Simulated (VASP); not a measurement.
A (110) film of Si (diamond) is held to a substrate: the a axis is strained and b keeps its length, while the normal axis and the ions relax (no surfaces; a periodic cell). Strains count from the bulk cell below. It was relaxed on a coarse 4×5×5 mesh and came out slightly tetragonal rather than cubic (a is shorter than √2·b), so the nominal zero is already a little compressed along a, which skews the energies and gaps between compression and tension:

```
Si
1.0
    5.41140     0.00000     0.00000
    0.00000     3.85377     0.00000
    0.00000     0.00000     3.85377
Si
4
Direct
  0.00000   0.00000   0.00000
  0.25000   0.00000   0.50000
  0.50000   0.50000   0.50000
  0.75000   0.50000   0.00000
```

Method: PBEsol GGA, VASP's PBE PAW potentials (set 64) (plane waves; VASP). The films relaxed at 500 eV, and energies and bands are at 400 eV on a 4×6×6 Γ-centred mesh. The normal strain counts from the bulk cell relaxed at the lower cut-off; gaps come from mesh and path in this cell's own zone, into which the crystal's zone is folded, and 0.00 means none. mBJ runs use the same cells.

```csv
strain along a (%),strain along the normal (%),E over the lowest row (meV/atom),"gap, PBEsol (eV)","gap, mBJ (eV)"
-2,___,___,___,___
-1,+0.27,0.7,0.25,1.05
+1,-0.43,0.0,0.42,1.23
+2,___,___,___,___
```

Task: Some entries are withheld; supply them.

Result: 
- -2, strain along the normal (%): +0.61
- -2, E over the lowest row (meV/atom): 3.5
- -2, gap, PBEsol (eV): 0.12
- -2, gap, mBJ (eV): 0.90
- +2, strain along the normal (%): -0.72
- +2, E over the lowest row (meV/atom): 2.2
- +2, gap, PBEsol (eV): 0.36
- +2, gap, mBJ (eV): 1.17

The compound is Si in the diamond structure.
